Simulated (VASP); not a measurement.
A convergence study with VASP on CaF$_{2}$ (fluorite): a few settings are varied, all else stays as given below, so the limit is that of these other settings. The cell's lengths are 1 % over those of the tabulated start and one atom is moved, so it is off equilibrium.

```yaml
crystal:
  lattice:
    - [0.00000, 2.75730, 2.75730]
    - [2.75730, 0.00000, 2.75730]
    - [2.75730, 2.75730, 0.00000]
  atoms:
    - { symbol: Ca, position: [0.00000, 0.00000, 0.00000] }
    - { symbol: F, position: [0.25000, 0.25000, 0.25000] }
    - { symbol: F, position: [0.73901, 0.76099, 0.76099] }
```

Method: PBE GGA, VASP's PBE PAW potentials (set 64) (plane waves; VASP). The last row used: LREAL = Auto, 700 eV cut-off, 6×6×6 Γ-centred mesh, Gaussian smearing of 0.050 eV, potentials Ca_sv F.

Gaps are read on the run's mesh, which can miss a band edge.

```csv
setting,E (eV/atom),pressure (GPa),largest force (eV/Å),gap on the mesh (eV),plane waves
"ENCUT = 400, LREAL = .FALSE., PREC = Normal",-5.7925,-8.20,0.269,7.127,778
"ENCUT = 500, LREAL = .FALSE., PREC = Normal",-5.7776,-0.05,0.261,7.099,1090
"ENCUT = 600, LREAL = .FALSE., PREC = Normal",-5.7791,0.04,0.260,7.101,1420
"ENCUT = 700, LREAL = .FALSE., PREC = Normal",-5.7807,-0.01,0.260,7.103,1807
"ENCUT = 500, LREAL = .FALSE., PREC = Accurate",-5.7776,-0.05,0.261,7.099,1090
"ENCUT = 600, LREAL = .FALSE., PREC = Accurate",-5.7790,0.03,0.260,7.101,1420
"ENCUT = 400, LREAL = Auto, PREC = Normal",…,…,…,7.127,778
"ENCUT = 500, LREAL = Auto, PREC = Normal",…,…,…,…,1090
"ENCUT = 600, LREAL = Auto, PREC = Normal",-5.7789,0.04,0.252,7.101,1420
"ENCUT = 700, LREAL = Auto, PREC = Normal",-5.7806,-0.13,0.252,7.104,1807
"ENCUT = 400, LREAL = Auto, PREC = Accurate",-5.7914,-8.28,0.269,7.128,778
"ENCUT = 500, LREAL = Auto, PREC = Accurate",-5.7782,-0.02,0.263,7.099,1090
"ENCUT = 600, LREAL = Auto, PREC = Accurate",-5.7792,0.05,0.259,7.101,1420
"ENCUT = 700, LREAL = Auto, PREC = Accurate",-5.7810,0.03,0.258,7.104,1807
```

Fill in the missing entries.

- ENCUT = 500, LREAL = Auto, PREC = Normal, E (eV/atom): -5.7777
- ENCUT = 500, LREAL = Auto, PREC = Normal, pressure (GPa): 0.30
- ENCUT = 500, LREAL = Auto, PREC = Normal, largest force (eV/Å): 0.251
- ENCUT = 500, LREAL = Auto, PREC = Normal, gap on the mesh (eV): 7.100
- ENCUT = 400, LREAL = Auto, PREC = Normal, E (eV/atom): -5.7924
- ENCUT = 400, LREAL = Auto, PREC = Normal, pressure (GPa): -8.17
- ENCUT = 400, LREAL = Auto, PREC = Normal, largest force (eV/Å): 0.267

Left out are rungs that failed or repeat a setting and relaxations that didn't move; long series are thinned to 24 rows.

The compound is CaF2 in the fluorite structure. The cell was not relaxed at this level, it is distorted from the ideal structure.
